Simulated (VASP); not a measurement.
# CBr₂F₂: convergence, self-consistent run

CBr₂F₂, molecule in box, 5 atoms in the cell. RPBE; PAW potentials F, C, Br (PBE set). VASP 6.6.1.

Wanted: levels at the zone centre within 0.05 eV.

What the run is for: levels.

Levels at the zone centre: counted from the valence top at that point.

POSCAR:
```
CBr2F2
1.0
   11.0000000000      0.0000000000      0.0000000000
    0.0000000000     12.0000000000      0.0000000000
    0.0000000000      0.0000000000     12.0000000000
F C Br
2 1 2
Direct
    0.4154909100      0.4636125000      0.6123500000
    0.5868727300      0.3912791700      0.5673750000
    0.5041454500      0.4657625000      0.5377333300
    0.4392272700      0.4262958300      0.3933166700
    0.5773454500      0.6122208300      0.5365750000
```

The series start from Plane-wave cutoff (eV): 520; Precision mode (PREC): Accurate; Projection operators (LREAL): False; Placing of the Fermi level (EFERMI): EFERMI=MIDGAP; Density mixing: defaults. Each series keeps the choices made before it, and each single choice may use up half of a tolerance.

## Plane-wave cutoff (eV)

| Plane-wave cutoff (eV) | Levels at the zone centre, largest deviation (eV) | SCF iterations |
|---|---|---|
| 400 | 0.001 | 25 |
| 460 | 0.001 | 25 |
| 520 | 0.001 | 25 |
| 600 | 0.000 | 25 |
| 720 (reference) | 0.000 | 25 |

Chosen: 400, the loosest value from which every tighter one stays within half of the tolerance.

## Precision mode (PREC)

| Precision mode (PREC) | Levels at the zone centre, largest deviation (eV) | SCF iterations | Time (s) |
|---|---|---|---|
| SingleN | 0.004 | 25 | 11 |
| Normal | 0.000 | 25 | 20 |
| Accurate (reference) | 0.000 | 25 | 50 |

Chosen: SingleN.

## Projection operators (LREAL)

| Projection operators (LREAL) | Levels at the zone centre, largest deviation (eV) | SCF iterations | Time (s) |
|---|---|---|---|
| False | 0.000 | 25 | 11 |
| Auto, ROPT -0.0001 | 0.000 | 25 | 12 |
| Auto, ROPT -0.00025 | 0.000 | 25 | 12 |
| Auto, ROPT -0.0005 | 0.000 | 25 | 12 |
| Auto, ROPT -0.001 | 0.001 | 25 | 12 |
| Auto, ROPT -0.002 | 0.001 | 25 | 12 |

Chosen: False; no other choice that stays within half of the tolerance saves 30 % of the time.

## Placing of the Fermi level (EFERMI)

| Placing of the Fermi level (EFERMI) | Levels at the zone centre, largest deviation (eV) | SCF iterations | Time (s) |
|---|---|---|---|
| EFERMI=MIDGAP | 0.000 | 25 | 11 |
| EFERMI=LEGACY | 0.000 | 25 | 11 |

Chosen: EFERMI=MIDGAP.

## Density mixing

| Density mixing | Levels at the zone centre, largest deviation (eV) | SCF iterations | Time (s) |
|---|---|---|---|
| defaults | 0.000 | 25 | 11 |
| AMIN=0.01 | 0.000 | 25 | 11 |
| AMIX=0.2 AMIN=0.01 | 0.000 | 30 | 14 |
| BMIX=3.0 AMIN=0.01 | 0.000 | 47 | 22 |
| AMIX=0.1 BMIX=0.0001 | 0.000 | 25 | 12 |
| WC=0 | 0.000 | 27 | 14 |
| AMIX=0.6 | 0.000 | 25 | 12 |
| AMIX=0.4 AMIN=0.6 IMIX=2 | 0.000 | 36 | 15 |

Chosen: defaults.

## All choices together

| Input | Levels at the zone centre, largest deviation (eV) |
|---|---|
| the program's defaults (naive) | 0.019 |
| chosen settings | 0.003 |
| reference settings throughout | 0.000 |

The tolerance is met.

Values of the reference run: Levels at the zone centre: -0.2808, 0, 4.543 eV from the valence top at Gamma.

## The input

INCAR:
```
GGA      = RP             # functional
ISMEAR   = 0              # smearing method
SIGMA    = 0.03           # smearing width, eV
LWAVE    = F              # write WAVECAR
LCHARG   = F              # write CHGCAR
ISIF     = 0              # what is computed and relaxed
PREC     = SingleN        # precision mode
LASPH    = T              # aspherical terms in the spheres
LREAL    = F              # projectors in reciprocal space
ALGO     = Normal         # electronic algorithm
EDIFF    = 1E-6           # SCF threshold, eV
NELM     = 120            # most SCF steps
GGA_COMPAT= F            
ENCUT    = 400            # plane-wave cutoff, eV
EFERMI   = MIDGAP       
NELMDL   = -8            
```

KPOINTS:
```
k-points
0
Gamma
  1 1 1
```

Commands:
```
cat potpaw_PBE.64/F/POTCAR potpaw_PBE.64/C/POTCAR potpaw_PBE.64/Br/POTCAR > POTCAR
mpirun -np 1 vasp_gam > vasp.out
```

The naive input happens to agree within the tolerance here, in 14 s.

The chosen input took VASP 6.6.1 11 s on 1 core (Intel Xeon 6975P-C (Granite Rapids)), a shared host.

## An input that fails: too few electronic steps

The electronic loop stops at its limit of 4 steps.

Changes against the starting input:
```
- NELM = 120
+ NELM = 4
```
